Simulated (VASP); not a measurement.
Method: PBE GGA, VASP's PBE PAW potentials (set 64) (plane waves; VASP 6.6.1).

VASP input:

### INCAR
```
# general
SYSTEM  = Ag37 less a layer
PREC    = Normal
ENCUT   = 400
LREAL   = Auto
LASPH   = .TRUE.
ISYM    = 0

# electronic loop
EDIFF   = 1E-5
NELM    = 100
NELMIN  = 4
ALGO    = Fast
LMAXMIX = 4

# smearing
ISMEAR  = 1
SIGMA   = 0.1

# functional
GGA     = PE

# ions
IBRION  = 2
NSW     = 60
ISIF    = 2
EDIFFG  = -0.03

# output
LWAVE   = .FALSE.
LCHARG  = .FALSE.
```

### KPOINTS
```
K-points
0
Monkhorst-Pack
 2 2 1
```

**POSCAR**
```
Ag37 less a layer
1
    8.7981182225     0.0000000000     0.0000000000
    4.3990591112     7.6193942834    -0.0000000000
   -0.0000000000    -0.0000000000    21.3803622366
Ag
28
Direct
  0.1111110000   0.1111110000   0.4440010000
  0.4444440000   0.1111110000   0.4440010000
  0.7777780000   0.1111110000   0.4440010000
  0.1111110000   0.4444440000   0.4440010000
  0.4444440000   0.4444440000   0.4440010000
  0.7777780000   0.4444440000   0.4440010000
  0.1111110000   0.7777780000   0.4440010000
  0.4444440000   0.7777780000   0.4440010000
  0.7777780000   0.7777780000   0.4440010000
 -0.1111110000   0.2222220000   0.5559990000
  0.2222220000   0.2222220000   0.5559990000
  0.5555560000   0.2222220000   0.5559990000
 -0.1111110000   0.5555560000   0.5559990000
  0.2222220000   0.5555560000   0.5559990000
  0.5555560000   0.5555560000   0.5559990000
 -0.1111110000   0.8888890000   0.5559990000
  0.2222220000   0.8888890000   0.5559990000
  0.5555560000   0.8888890000   0.5559990000
  0.0000000000   0.0000000000   0.6679960000
  0.3333330000   0.0000000000   0.6679960000
  0.6666670000   0.0000000000   0.6679960000
  0.0000000000   0.3333330000   0.6679960000
  0.3333330000   0.3333330000   0.6679960000
  0.6666670000   0.3333330000   0.6679960000
  0.0000000000   0.6666670000   0.6679960000
  0.3333330000   0.6666670000   0.6679960000
  0.6666670000   0.6666670000   0.6679960000
  0.5555560000   0.5555560000   0.7532740000
```

POTCAR, in this order: Ag (PBE.64 set). Program: vasp_std.

The run wrote:

File OSZICAR:
```
...
DAV:   1    -0.690952062873E+02   -0.36018E-02   -0.17107E+00  2296   0.276E+00    0.678E-02
RMM:   2    -0.690960212508E+02   -0.81496E-03   -0.84899E-03  2214   0.324E-01    0.476E-02
RMM:   3    -0.690961259388E+02   -0.10469E-03   -0.11870E-03  2217   0.120E-01    0.283E-02
RMM:   4    -0.690961316089E+02   -0.56701E-05   -0.21863E-04  2229   0.495E-02    0.156E-02
RMM:   5    -0.690961341143E+02   -0.25053E-05   -0.57175E-05  1962   0.249E-02
   6 F= -.69096134E+02 E0= -.69092456E+02  d E =-.120382E-01
       N       E                     dE             d eps       ncg     rms          rms(c)
DAV:   1    -0.690980208804E+02   -0.18893E-02   -0.68284E+00  2208   0.551E+00    0.134E-01
RMM:   2    -0.691012684628E+02   -0.32476E-02   -0.33714E-02  2214   0.647E-01    0.937E-02
RMM:   3    -0.691016811845E+02   -0.41272E-03   -0.46798E-03  2220   0.237E-01    0.561E-02
RMM:   4    -0.691017045982E+02   -0.23414E-04   -0.85088E-04  2226   0.971E-02    0.316E-02
RMM:   5    -0.691017120707E+02   -0.74725E-05   -0.22170E-04  2202   0.490E-02    0.688E-03
RMM:   6    -0.691017158247E+02   -0.37539E-05   -0.46837E-05  1738   0.210E-02
   7 F= -.69101716E+02 E0= -.69098199E+02  d E =-.176199E-01
       N       E                     dE             d eps       ncg     rms          rms(c)
DAV:   1    -0.690852118712E+02    0.16500E-01   -0.27328E+01  2208   0.110E+01    0.261E-01
RMM:   2    -0.690982013701E+02   -0.12989E-01   -0.13433E-01  2214   0.129E+00    0.182E-01
RMM:   3    -0.690998218018E+02   -0.16204E-02   -0.18405E-02  2217   0.468E-01    0.112E-01
RMM:   4    -0.690999165645E+02   -0.94763E-04   -0.33476E-03  2229   0.191E-01    0.648E-02
RMM:   5    -0.690999403466E+02   -0.23782E-04   -0.86713E-04  2217   0.962E-02    0.136E-02
RMM:   6    -0.690999531247E+02   -0.12778E-04   -0.17772E-04  2250   0.407E-02    0.103E-02
RMM:   7    -0.690999635653E+02   -0.10441E-04   -0.53503E-05  1878   0.203E-02    0.485E-03
RMM:   8    -0.690999686147E+02   -0.50495E-05   -0.12346E-05  1236   0.958E-03
   8 F= -.69099969E+02 E0= -.69096725E+02  d E =-.158727E-01
       N       E                     dE             d eps       ncg     rms          rms(c)
DAV:   1    -0.690957565293E+02    0.42070E-02   -0.13119E+01  2208   0.764E+00    0.183E-01
RMM:   2    -0.691020794376E+02   -0.63229E-02   -0.65323E-02  2214   0.899E-01    0.128E-01
RMM:   3    -0.691028990623E+02   -0.81962E-03   -0.92134E-03  2220   0.332E-01    0.753E-02
RMM:   4    -0.691029631275E+02   -0.64065E-04   -0.16641E-03  2229   0.135E-01    0.447E-02
RMM:   5    -0.691029788981E+02   -0.15771E-04   -0.43744E-04  2214   0.687E-02    0.905E-03
RMM:   6    -0.691029857622E+02   -0.68640E-05   -0.88968E-05  2160   0.291E-02
   9 F= -.69102986E+02 E0= -.69099563E+02  d E =-.188899E-01
       N       E                     dE             d eps       ncg     rms          rms(c)
DAV:   1    -0.691006978281E+02    0.22811E-02   -0.32704E+00  2208   0.382E+00    0.921E-02
RMM:   2    -0.691022585775E+02   -0.15607E-02   -0.16166E-02  2214   0.448E-01    0.634E-02
RMM:   3    -0.691024597064E+02   -0.20113E-03   -0.22655E-03  2217   0.165E-01    0.369E-02
RMM:   4    -0.691024762166E+02   -0.16510E-04   -0.41584E-04  2232   0.677E-02    0.218E-02
RMM:   5    -0.691024782053E+02   -0.19887E-05   -0.10622E-04  2190   0.340E-02    0.474E-03
RMM:   6    -0.691024797138E+02   -0.15084E-05   -0.23013E-05  1287   0.147E-02
  10 F= -.69102480E+02 E0= -.69099151E+02  d E =-.183838E-01
       N       E                     dE             d eps       ncg     rms          rms(c)
DAV:   1    -0.691024663934E+02    0.11812E-04   -0.98337E-01  2208   0.209E+00    0.506E-02
RMM:   2    -0.691029390670E+02   -0.47267E-03   -0.48850E-03  2214   0.246E-01    0.349E-02
RMM:   3    -0.691030017111E+02   -0.62644E-04   -0.69292E-04  2217   0.913E-02    0.202E-02
RMM:   4    -0.691030079157E+02   -0.62046E-05   -0.12767E-04  2220   0.378E-02    0.119E-02
RMM:   5    -0.691030098015E+02   -0.18858E-05   -0.34097E-05  1413   0.190E-02
  11 F= -.69103010E+02 E0= -.69099629E+02  d E =-.189139E-01
       N       E                     dE             d eps       ncg     rms          rms(c)
DAV:   1    -0.691051307164E+02   -0.21228E-02   -0.59678E+00  2208   0.512E+00    0.930E-02
RMM:   2    -0.691079819964E+02   -0.28513E-02   -0.29857E-02  2214   0.604E-01    0.766E-02
RMM:   3    -0.691083790733E+02   -0.39708E-03   -0.44330E-03  2223   0.230E-01    0.560E-02
RMM:   4    -0.691083934998E+02   -0.14426E-04   -0.77702E-04  2220   0.926E-02    0.365E-02
RMM:   5    -0.691083893068E+02    0.41929E-05   -0.25042E-04  2208   0.503E-02    0.664E-03
RMM:   6    -0.691083914901E+02   -0.21833E-05   -0.40226E-05  1572   0.198E-02
  12 F= -.69108391E+02 E0= -.69105145E+02  d E =-.538169E-02
       N       E                     dE             d eps       ncg     rms          rms(c)
DAV:   1    -0.691094741944E+02   -0.10849E-02   -0.24132E+00  2208   0.325E+00    0.578E-02
RMM:   2    -0.691106285183E+02   -0.11543E-02   -0.12090E-02  2214   0.384E-01    0.483E-02
RMM:   3    -0.691107873405E+02   -0.15882E-03   -0.17884E-03  2223   0.146E-01    0.361E-02
RMM:   4    -0.691107914252E+02   -0.40846E-05   -0.31190E-04  2217   0.584E-02    0.240E-02
RMM:   5    -0.691107880404E+02    0.33848E-05   -0.10524E-04  2199   0.322E-02    0.458E-03
RMM:   6    -0.691107889440E+02   -0.90362E-06   -0.16440E-05  1215   0.124E-02
  13 F= -.69110789E+02 E0= -.69107611E+02  d E =-.777914E-02
       N       E                     dE             d eps       ncg     rms          rms(c)
DAV:   1    -0.691077583320E+02    0.30297E-02   -0.96473E+00  2208   0.650E+00    0.114E-01
RMM:   2    -0.691123661250E+02   -0.46078E-02   -0.48187E-02  2214   0.767E-01    0.950E-02
RMM:   3    -0.691130055934E+02   -0.63947E-03   -0.71315E-03  2223   0.292E-01    0.711E-02
RMM:   4    -0.691130302982E+02   -0.24705E-04   -0.12542E-03  2220   0.117E-01    0.482E-02
RMM:   5    -0.691130204556E+02    0.98425E-05   -0.41873E-04  2208   0.643E-02    0.916E-03
RMM:   6    -0.691130242012E+02   -0.37456E-05   -0.63827E-05  2040   0.251E-02
  14 F= -.69113024E+02 E0= -.69109942E+02  d E =-.100144E-01
       N       E                     dE             d eps       ncg     rms          rms(c)
DAV:   1    -0.691125223757E+02    0.49808E-03   -0.49354E-01  2256   0.147E+00    0.288E-02
RMM:   2    -0.691127614568E+02   -0.23908E-03   -0.24986E-03  2214   0.174E-01    0.214E-02
RMM:   3    -0.691127977320E+02   -0.36275E-04   -0.38067E-04  2211   0.678E-02    0.141E-02
RMM:   4    -0.691128017112E+02   -0.39792E-05   -0.68982E-05  2091   0.278E-02
  15 F= -.69112802E+02 E0= -.69109702E+02  d E =-.979191E-02
       N       E                     dE             d eps       ncg     rms          rms(c)
DAV:   1    -0.691128432129E+02   -0.45481E-04   -0.26858E-01  2256   0.108E+00    0.193E-02
RMM:   2    -0.691129731202E+02   -0.12991E-03   -0.13549E-03  2214   0.129E-01    0.154E-02
RMM:   3    -0.691129914352E+02   -0.18315E-04   -0.20619E-04  2199   0.502E-02    0.111E-02
RMM:   4    -0.691129924077E+02   -0.97251E-06   -0.38128E-05  1491   0.204E-02
  16 F= -.69112992E+02 E0= -.69109906E+02  d E =-.998261E-02
       N       E                     dE             d eps       ncg     rms          rms(c)
DAV:   1    -0.691134058198E+02   -0.41438E-03   -0.14537E+00  2208   0.256E+00    0.606E-02
RMM:   2    -0.691141088371E+02   -0.70302E-03   -0.72692E-03  2214   0.302E-01    0.448E-02
RMM:   3    -0.691142003123E+02   -0.91475E-04   -0.10295E-03  2217   0.113E-01    0.276E-02
RMM:   4    -0.691142073914E+02   -0.70791E-05   -0.18632E-04  2217   0.461E-02    0.143E-02
RMM:   5    -0.691142105838E+02   -0.31924E-05   -0.50019E-05  1968   0.234E-02
  17 F= -.69114211E+02 E0= -.69111132E+02  d E =-.121818E-02
```

File OUTCAR:
```
------------------------ aborting loop because EDIFF is reached ----------------------------------------
  FORCE on cell =-STRESS in cart. coord.  units (eV):
  Direction    XX          YY          ZZ          XY          YZ          ZX
  --------------------------------------------------------------------------------------
  Total       -9.3226973     -9.3230412     -1.4020407      0.0002867     -0.0000106     -0.0000196
  in kB      -10.4214192    -10.4218037     -1.5672775      0.0003205     -0.0000118     -0.0000219
  external PRESSURE =      -7.4701668 kB  Pullay stress =       0.0000000 kB
  volume of cell :     1433.26
      direct lattice vectors                 reciprocal lattice vectors
     8.798118222  0.000000000  0.000000000     0.113660669 -0.065622014  0.000000000
     4.399059111  7.619394283  0.000000000     0.000000000  0.131244028  0.000000000
     0.000000000  0.000000000 21.380362237     0.000000000  0.000000000  0.046771892
 POSITION                                       TOTAL-FORCE (eV/Angst)
 -----------------------------------------------------------------------------------
      1.46814      0.84763      9.50164        -0.002152     -0.001242      0.011550
      4.39727      0.84763      9.50165         0.002156     -0.001248      0.011555
      7.33176      0.84524      9.49786         0.000005      0.004392      0.004305
      2.93270      3.38433      9.50165        -0.000003      0.002491      0.011555
      5.85624      3.38110      9.45611        -0.001537     -0.000888     -0.009286
      8.80729      3.38111      9.45610         0.001540     -0.000888     -0.009273
      4.39788      5.92688      9.49786         0.003806     -0.002191      0.004305
      7.33177      5.93678      9.45610         0.000001      0.001777     -0.009273
     10.26565      5.92687      9.49786        -0.003790     -0.002188      0.004304
      8.79791      1.69970     11.87581        -0.000619      0.002528      0.001860
      2.93270      1.69320     11.90844         0.000007      0.000004      0.003346
      5.86561      1.69970     11.87581         0.000640      0.002547      0.001919
     10.25874      4.22992     11.87581        -0.002493     -0.000740      0.001856
      4.40479      4.22992     11.87581         0.002526     -0.000719      0.001919
      7.33176      4.23300     11.82322        -0.000027     -0.000016     -0.015847
     11.73082      6.77279     11.89130        -0.000001     -0.000001     -0.007827
      5.87094      6.76937     11.87581         0.001880     -0.001800      0.001860
      8.79259      6.76937     11.87581        -0.001887     -0.001790      0.001856
      0.00413      0.00239     14.26836        -0.000415     -0.000239     -0.007995
      7.33176      7.61869     14.29812         0.000023      0.001297      0.004298
      5.86128      0.00238     14.26836         0.000417     -0.000217     -0.008001
     10.26386      2.54015     14.29812         0.001134     -0.000629      0.004298
      4.39966      2.54015     14.29812        -0.001024     -0.000591      0.004277
      7.33180      2.51023     14.24393        -0.000230     -0.009017     -0.002791
      2.93270      5.07482     14.26836         0.000020      0.000470     -0.008001
      5.83982      5.09441     14.24393        -0.007925      0.004309     -0.002791
      8.82372      5.09438     14.24389         0.007905      0.004564     -0.002614
      7.33179      4.23301     16.39065         0.000041      0.000024      0.008639
 -----------------------------------------------------------------------------------
    total drift:                                0.000032      0.000018      0.014709
  FREE ENERGIE OF THE ION-ELECTRON SYSTEM (eV)
  ---------------------------------------------------
  free  energy   TOTEN  =       -69.1142105838 eV

  energy  without entropy=      -69.1049737064  energy(sigma->0) =      -69.11113162

 reached required accuracy - stopping structural energy minimisation
```
(Selected blocks of OUTCAR.)

### CONTCAR
```
Ag37 less a layer
   1.00000000000000
     8.7981182224999994    0.0000000000000000    0.0000000000000000
     4.3990591111999997    7.6193942834000001    0.0000000000000000
     0.0000000000000000    0.0000000000000000   21.3803622365999999
  Ag
    28
Direct
     0.1112465696067503    0.1112465737101381    0.4444098077635383
     0.4441731604480350    0.1112464639427612    0.4444099564133733
     0.7778669903912238    0.1109323552571690    0.4442327786286197
     0.1112464640265915    0.4441731621280440    0.4444099568732269
     0.4437491734726440    0.4437491619017269    0.4422801826250063
     0.7791671454609872    0.4437498737840731    0.4422798149496555
     0.1109323600547228    0.7778669862289924    0.4442327773023570
     0.4437498771813062    0.7791671412553015    0.4422798191656278
     0.7778668974411087    0.7778668915931644    0.4442328649392527
     0.8884392092969224    0.2230750432246931    0.5554541565075856
     0.2222218983722265    0.2222219045794103    0.5569803054345306
     0.5551519375726405    0.2230748497585985    0.5554543193021203
     0.8884390279929049    0.5551517315734295    0.5554542959585763
     0.2230748426402743    0.5551519508854191    0.5554543184942334
     0.5555554251213841    0.5555554332440508    0.5529943125284525
     0.8888886224494376    0.8888886253378975    0.5561786997070085
     0.2230750337853872    0.8884392209697295    0.5554541543114759
     0.5551517333735809    0.8884390271424235    0.5554542988441159
     0.0003131254187240    0.0003131173642771    0.6673581609101658
     0.3333794649240960    0.9999073627839634    0.6687499993222531
     0.6660404231643762    0.0003128740120660    0.6673581965859484
     0.9999073554534803    0.3333794758802018    0.6687499992382918
     0.3333791743738008    0.3333791854019416    0.6687501030735149
     0.6686108873113809    0.3294524445896753    0.6662155693207201
     0.0003128749070218    0.6660404251784553    0.6673581935108580
     0.3294524588919204    0.6686108949154502    0.6662155714570223
     0.6686064854392075    0.6686064926642230    0.6662135380062093
     0.5555573814278673    0.5555573306927268    0.7666218488262774
```

The cell holds a wide vacuum, so values per volume refer to the whole cell.

The cell is a thin slab with vacuum, built from Ag (fcc): Ag adatom in an hcp hollow site of the close-packed face, one end point of a hop between hollow sites.
